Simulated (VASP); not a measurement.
These are PBE GGA, VASP's PBE PAW potentials (set 64) (plane waves; VASP) values and carry that method's errors.

A VASP calculation is set up with these files.

File KPOINTS:
```
Automatic
0
Gamma
7 7 7
```

### INCAR
```
SYSTEM = Sb
PREC = Accurate
ENCUT = 480
EDIFF = 1E-6
NELM = 100
ALGO = Normal
LREAL = .FALSE.
LASPH = .TRUE.
ISMEAR = 0
SIGMA = 0.05
GGA = PE
LMAXMIX = 4
LWAVE = .FALSE.
LCHARG = .FALSE.
IBRION = 2
ISIF = 3
NSW = 60
EDIFFG = -0.01
```

### POSCAR
```
Sb
1.0
  4.0326288687  -2.1899450828   0.0036813339
  4.0326288687   2.1899450828   0.0036813339
  2.8400772391   0.0000000000   3.6044317347
Sb
2
Cartesian
  2.5413052037   0.0000000000   0.8416680395
  8.3640297728  -0.0000000000   2.7701263630
```

POTCAR, in this order: Sb (PBE.64 set). Program: vasp_std.

Output of the run:

File OUTCAR:
```
 ion  position               nearest neighbor table
   1  0.233  0.233  0.233-   2 2.95   2 2.95   2 2.95   2 3.42   2 3.42   2 3.42
   2  0.767  0.767  0.767-   1 2.95   1 2.95   1 2.95   1 3.42   1 3.42   1 3.42
  LATTYP: Found a trigonal (rhomboedric) cell.
 ALAT       =     4.5888962301
 COS(alpha) =     0.5445086974
 Subroutine PRICEL returns:
 Original cell was already a primitive cell.
 Subroutine GETGRP returns: Found 12 space group operations
The static configuration has the point symmetry D_3d.
The dynamic configuration has the point symmetry D_3d.
 Subroutine INISYM returns: Found 12 space group operations
 Subroutine IBZKPT returns following result:
 Found     44 irreducible k-points:

 Following reciprocal coordinates:
            Coordinates               Weight
  0.000000  0.000000  0.000000      1.000000
  0.142857  0.000000 -0.000000      6.000000
  0.285714 -0.000000 -0.000000      6.000000
  0.428571 -0.000000 -0.000000      6.000000
  0.142857  0.142857  0.000000      6.000000
  0.285714  0.142857 -0.000000     12.000000
  0.428571  0.142857 -0.000000     12.000000
 -0.428571  0.142857 -0.000000     12.000000
...
```

**OSZICAR**
```
       N       E                     dE             d eps       ncg     rms          rms(c)
DAV:   1     0.343318511218E+02    0.34332E+02   -0.33980E+03   792   0.800E+02
DAV:   2    -0.675463832787E+01   -0.41086E+02   -0.40115E+02  1099   0.116E+02
DAV:   3    -0.828066162203E+01   -0.15260E+01   -0.15230E+01   955   0.278E+01
DAV:   4    -0.829451202141E+01   -0.13850E-01   -0.13848E-01   986   0.306E+00
DAV:   5    -0.829461928402E+01   -0.10726E-03   -0.10726E-03   892   0.268E-01    0.279E+00
DAV:   6    -0.829484537951E+01   -0.22610E-03   -0.20876E-03   853   0.417E-01    0.168E+00
DAV:   7    -0.829487656308E+01   -0.31184E-04   -0.54764E-03   830   0.653E-01    0.874E-02
DAV:   8    -0.829500281466E+01   -0.12625E-03   -0.15057E-04   903   0.960E-02    0.203E-02
DAV:   9    -0.829502933812E+01   -0.26523E-04   -0.35539E-05   816   0.450E-02    0.446E-03
DAV:  10    -0.829503015346E+01   -0.81534E-06   -0.29814E-06   944   0.116E-02
   1 F= -.82950302E+01 E0= -.82950301E+01  d E =-.829503E+01
       N       E                     dE             d eps       ncg     rms          rms(c)
DAV:   1    -0.829513642068E+01   -0.10708E-03   -0.18235E-03   845   0.256E-01    0.242E-02
DAV:   2    -0.829511986438E+01    0.16556E-04   -0.52916E-05   852   0.539E-02    0.140E-02
DAV:   3    -0.829511352135E+01    0.63430E-05   -0.29699E-05   916   0.300E-02    0.284E-03
DAV:   4    -0.829511370599E+01   -0.18464E-06   -0.16003E-06   569   0.987E-03
   2 F= -.82951137E+01 E0= -.82951137E+01  d E =-.835525E-04
       N       E                     dE             d eps       ncg     rms          rms(c)
DAV:   1    -0.829514061615E+01   -0.27095E-04   -0.84500E-04   845   0.174E-01    0.159E-02
DAV:   2    -0.829513268564E+01    0.79305E-05   -0.24837E-05   856   0.368E-02    0.912E-03
DAV:   3    -0.829512982376E+01    0.28619E-05   -0.14227E-05   912   0.208E-02    0.206E-03
DAV:   4    -0.829512993624E+01   -0.11248E-06   -0.75044E-07   409   0.690E-03
   3 F= -.82951299E+01 E0= -.82951299E+01  d E =-.997828E-04
       N       E                     dE             d eps       ncg     rms          rms(c)
DAV:   1    -0.829516714718E+01   -0.37323E-04   -0.18957E-03   820   0.251E-01    0.237E-02
DAV:   2    -0.829515734997E+01    0.97972E-05   -0.47945E-05   820   0.533E-02    0.142E-02
DAV:   3    -0.829514843800E+01    0.89120E-05   -0.19316E-05   891   0.246E-02    0.345E-03
DAV:   4    -0.829514845218E+01   -0.14180E-07   -0.48077E-07   410   0.574E-03
   4 F= -.82951485E+01 E0= -.82951484E+01  d E =-.185159E-04
```

OUTCAR:
```
------------------------ aborting loop because EDIFF is reached ----------------------------------------
  FORCE on cell =-STRESS in cart. coord.  units (eV):
  Direction    XX          YY          ZZ          XY          YZ          ZX
  --------------------------------------------------------------------------------------
  Total       -0.0080892     -0.0108854     -0.0105787     -0.0000000      0.0000000      0.0009261
  in kB       -0.2037993     -0.2742460     -0.2665188     -0.0000000      0.0000000      0.0233317
  external PRESSURE =      -0.2481880 kB  Pullay stress =       0.0000000 kB
  volume of cell :       63.59
      direct lattice vectors                 reciprocal lattice vectors
     4.021820505 -2.192963192 -0.001733934     0.124279770 -0.228002003 -0.097507959
     4.021820505  2.192963192 -0.001733934     0.124279770  0.228002003 -0.097507959
     2.827625341 -0.000000000  3.603978903     0.000119586  0.000000000  0.277377277
 POSITION                                       TOTAL-FORCE (eV/Angst)
 -----------------------------------------------------------------------------------
      2.53246     -0.00000      0.83874         0.005002     -0.000000      0.001657
      8.33880     -0.00000      2.76177        -0.005002      0.000000     -0.001657
 -----------------------------------------------------------------------------------
    total drift:                                0.000000      0.000000      0.000000
  FREE ENERGIE OF THE ION-ELECTRON SYSTEM (eV)
  ---------------------------------------------------
  free  energy   TOTEN  =        -8.2951484522 eV

  energy  without entropy=       -8.2951484340  energy(sigma->0) =       -8.29514844

 reached required accuracy - stopping structural energy minimisation
```
(Selected blocks of OUTCAR.)

### CONTCAR
```
Sb
   1.00000000000000
     4.0218205050478470   -2.1929631922513142   -0.0017339336743652
     4.0218205050478470    2.1929631922513142   -0.0017339336743652
     2.8276253412158976   -0.0000000000000000    3.6039789034756717
  Sb
     2
Direct
     0.2329501482607327    0.2329501482607327    0.2329501482607200
     0.7670498517392672    0.7670498517392672    0.7670498517392800
```

OUTCAR:
```
 val. band max:        6.4209889489   @ k =   0.4286   0.2857   0.2857

 cond. band min:       6.7511335723   @ k =   0.4286  -0.0000  -0.0000


 Fermi energy:         6.5860617598

 k-point     1 :       0.0000    0.0000    0.0000
  band No.  band energies     occupation
      1      -5.6865      2.00000
      2       1.6041      2.00000
      3       4.7507      2.00000
      4       4.9293      2.00000
      5       4.9293      2.00000
      6       8.6421      0.00000
      7       9.2531      0.00000
      8       9.2531      0.00000
      9      11.7855      0.00000

 k-point     2 :       0.1429    0.0000   -0.0000
  band No.  band energies     occupation
      1      -5.4737      2.00000
      2       0.8214      2.00000
      3       4.7751      2.00000
      4       4.8816      2.00000
      5       5.2079      2.00000
      6       8.4687      0.00000
      7       8.7344      0.00000
      8       8.7947      0.00000
      9      11.2540      0.00000

 k-point     3 :       0.2857   -0.0000   -0.0000
  band No.  band energies     occupation
      1      -4.8453      2.00000
      2      -0.7349      2.00000
      3       4.7955      2.00000
      4       4.8086      2.00000
      5       5.6658      2.00000
      6       7.6096      0.00000
      7       7.7860      0.00000
      8       7.9160      0.00000
      9      11.8682      0.00000

 k-point     4 :       0.4286   -0.0000   -0.0000
  band No.  band energies     occupation
      1      -3.8620      2.00000
      2      -2.2955      2.00000
      3       4.7856      2.00000
      4       4.8994      2.00000
      5       6.1166      2.00000
      6       6.7511      0.00000
      7       7.0235      0.00000
      8       7.3220      0.00000
      9      13.4145      0.00000

 k-point     5 :       0.1429    0.1429    0.0000
  band No.  band energies     occupation
      1      -5.4179      2.00000
      2       0.7511      2.00000
      3       4.2704      2.00000
...
```

Unless said otherwise, spin-orbit coupling is left out, though it shifts the bands of the heavy elements here.

The compound is Sb in the a7 structure. It is a semimetal, whose valence and conduction bands overlap in small pockets. The 7×7×7 mesh misses these, so the distance between the band edges printed above isn't a real gap. This run relaxes it. Symmetry was kept, so distortions that lower it aren't found. The start is the result of an earlier pass.
